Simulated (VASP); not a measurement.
These are optB88-vdW, VASP's PBE PAW potentials (set 64) (plane waves; VASP 6.6.1) values and carry that method's errors.

The input files of a VASP run:

**KPOINTS**
```
Regular mesh
0
Gamma
16 16 16
0 0 0
```

POSCAR:
```
NbC
4.4903730
  0.0000000000   0.4999999502   0.4999999502
  0.4999999502   0.0000000000   0.4999999502
  0.4999999502   0.4999999502   0.0000000000
Nb C
1 1
Cartesian
  0.0000000000   0.0000000000   0.0000000000
  0.4999999502   0.4999999502   0.4999999502
```

### INCAR
```
SYSTEM = NbC
PREC = Accurate
ENCUT = 520
EDIFF = 1E-7
NELM = 100
ALGO = Normal
LREAL = .FALSE.
LASPH = .TRUE.
ISMEAR = -5
GGA = BO
PARAM1 = 0.1833333333
PARAM2 = 0.22
LUSE_VDW = .TRUE.
AGGAC = 0.0
LMAXMIX = 4
LWAVE = .FALSE.
LCHARG = .TRUE.
LORBIT = 11
NEDOS = 601
ISIF = 2
```

POTCAR, in this order: Nb_sv C (PBE.64 set). Program: vasp_std.

The run wrote:

OUTCAR:
```
 ion  position               nearest neighbor table
   1  0.000  0.000  0.000-   2 2.25   2 2.25   2 2.25   2 2.25   2 2.25   2 2.25
   2  0.500  0.500  0.500-   1 2.25   1 2.25   1 2.25   1 2.25   1 2.25   1 2.25
  LATTYP: Found a face centered cubic cell.
 ALAT       =     4.4903725532
 Subroutine PRICEL returns:
 Original cell was already a primitive cell.
 Subroutine GETGRP returns: Found 48 space group operations
The static configuration has the point symmetry O_h .
The dynamic configuration has the point symmetry O_h .
 Subroutine INISYM returns: Found 48 space group operations
 Subroutine IBZKPT returns following result:
 Found    145 irreducible k-points:

 Following reciprocal coordinates:
            Coordinates               Weight
  0.000000  0.000000  0.000000      1.000000
  0.062500  0.000000  0.000000      8.000000
  0.125000  0.000000  0.000000      8.000000
  0.187500  0.000000  0.000000      8.000000
  0.250000  0.000000  0.000000      8.000000
  0.312500  0.000000  0.000000      8.000000
  0.375000  0.000000  0.000000      8.000000
  0.437500  0.000000  0.000000      8.000000
  0.500000  0.000000  0.000000      4.000000
  0.062500  0.062500  0.000000      6.000000
  0.125000  0.062500  0.000000     24.000000
  0.187500  0.062500  0.000000     24.000000
  0.250000  0.062500  0.000000     24.000000
  0.312500  0.062500  0.000000     24.000000
  0.375000  0.062500  0.000000     24.000000
  0.437500  0.062500  0.000000     24.000000
  0.500000  0.062500  0.000000     24.000000
 -0.437500  0.062500  0.000000     24.000000
 -0.375000  0.062500  0.000000     24.000000
 -0.312500  0.062500  0.000000     24.000000
 -0.250000  0.062500  0.000000     24.000000
 -0.187500  0.062500  0.000000     24.000000
 -0.125000  0.062500  0.000000     24.000000
 -0.062500  0.062500  0.000000     12.000000
  0.125000  0.125000  0.000000      6.000000
  0.187500  0.125000  0.000000     24.000000
  0.250000  0.125000  0.000000     24.000000
  0.312500  0.125000  0.000000     24.000000
  0.375000  0.125000  0.000000     24.000000
  0.437500  0.125000  0.000000     24.000000
  0.500000  0.125000  0.000000     24.000000
 -0.437500  0.125000  0.000000     24.000000
 -0.375000  0.125000  0.000000     24.000000
 -0.312500  0.125000  0.000000     24.000000
 -0.250000  0.125000  0.000000     24.000000
 -0.187500  0.125000  0.000000     24.000000
 -0.125000  0.125000  0.000000     12.000000
  0.187500  0.187500  0.000000      6.000000
  0.250000  0.187500  0.000000     24.000000
  0.312500  0.187500  0.000000     24.000000
   k-points           NKPTS =    145   k-points in BZ     NKDIM =    145   number of bands    NBANDS=     12
   number of dos      NEDOS =    601   number of ions     NIONS =      2
   total plane-waves  NPLWV =  13824
   dimension x,y,z NGX =    24 NGY =   24 NGZ =   24
   dimension x,y,z NGXF=    48 NGYF=   48 NGZF=   48
   ions per type =               1   1
   PREC   = accura    normal or accurate (medium, high low for compatibility)
   ISTART =      0    job   : 0-new  1-cont  2-samecut
   ICHARG =      2    charge: 1-file 2-atom 10-const
   ISPIN  =      1    spin polarized calculation?
   LNONCOLLINEAR =      F non collinear calculations
   LSORBIT =      F    spin-orbit coupling
   INIWAV =      1    electr: 0-lowe 1-rand  2-diag
   ENCUT  =  520.0 eV  38.22 Ry    6.18 a.u.   5.90  5.90  5.90*2*pi/ulx,y,z
   NELM   =    100;   NELMIN=  2; NELMDL= -5     # of ELM steps
   EDIFF  = 0.1E-06   stopping-criterion for ELM
   LREAL  =      F    real-space projection
   NLSPLINE    = F    spline interpolate recip. space projectors
   LMAXMIX     =    4 max onsite mixed and CHGCAR
...
```

OSZICAR:
```
       N       E                     dE             d eps       ncg     rms          rms(c)
DAV:   1     0.151925447290E+03    0.15193E+03   -0.93086E+03  3496   0.142E+03
DAV:   2    -0.108113885690E+02   -0.16274E+03   -0.15636E+03  3960   0.494E+02
DAV:   3    -0.199004427834E+02   -0.90891E+01   -0.87646E+01  5120   0.939E+01
DAV:   4    -0.204980239491E+02   -0.59758E+00   -0.59405E+00  5256   0.237E+01
DAV:   5    -0.205235641198E+02   -0.25540E-01   -0.25465E-01  5400   0.402E+00    0.132E+01
DAV:   6    -0.166676224727E+02    0.38559E+01   -0.21630E+01  5328   0.395E+01    0.401E+00
DAV:   7    -0.164969600473E+02    0.17066E+00   -0.10192E+00  5112   0.107E+01    0.230E+00
DAV:   8    -0.164997252367E+02   -0.27652E-02   -0.12151E-01  4892   0.403E+00    0.898E-01
DAV:   9    -0.164963062189E+02    0.34190E-02   -0.17217E-02  5060   0.131E+00    0.270E-01
DAV:  10    -0.164968750799E+02   -0.56886E-03   -0.12521E-03  4704   0.430E-01    0.107E-01
DAV:  11    -0.164967817191E+02    0.93361E-04   -0.33221E-04  4656   0.149E-01    0.208E-02
DAV:  12    -0.164967831379E+02   -0.14187E-05   -0.22520E-05  5388   0.514E-02    0.502E-03
DAV:  13    -0.164967840360E+02   -0.89814E-06   -0.12771E-06  5920   0.147E-02    0.368E-03
DAV:  14    -0.164967839756E+02    0.60408E-07   -0.27957E-07  3704   0.808E-03
   1 F= -.16496784E+02 E0= -.16496784E+02  d E =0.000000E+00
```

OUTCAR:
```
------------------------ aborting loop because EDIFF is reached ----------------------------------------
  FORCE on cell =-STRESS in cart. coord.  units (eV):
  Direction    XX          YY          ZZ          XY          YZ          ZX
  --------------------------------------------------------------------------------------
  Total       -0.0041223     -0.0041223     -0.0041223      0.0000000      0.0000000      0.0000000
  in kB       -0.2917873     -0.2917873     -0.2917873      0.0000000      0.0000000      0.0000000
  external PRESSURE =      -0.2917873 kB  Pullay stress =       0.0000000 kB
  volume of cell :       22.64
      direct lattice vectors                 reciprocal lattice vectors
     0.000000000  2.245186277  2.245186277    -0.222698671  0.222698671  0.222698671
     2.245186277  0.000000000  2.245186277     0.222698671 -0.222698671  0.222698671
     2.245186277  2.245186277  0.000000000     0.222698671  0.222698671 -0.222698671
  FREE ENERGIE OF THE ION-ELECTRON SYSTEM (eV)
  ---------------------------------------------------
  free  energy   TOTEN  =       -16.4967839756 eV

  energy  without entropy=      -16.4967839756  energy(sigma->0) =      -16.49678398

 total charge

# of ion       s       p       d       tot
------------------------------------------
    1        2.163   6.076   2.397  10.635
    2        0.882   1.547   0.000   2.429
--------------------------------------------------
tot          3.044   7.623   2.397  13.064
```
(Selected blocks of OUTCAR.)

For a metal the tetrahedron method with Blöchl corrections gives inexact stress and forces.

The compound is NbC in the rock salt structure. It was relaxed first. The electron count is odd and the run is not spin-polarised, which forces a metal.
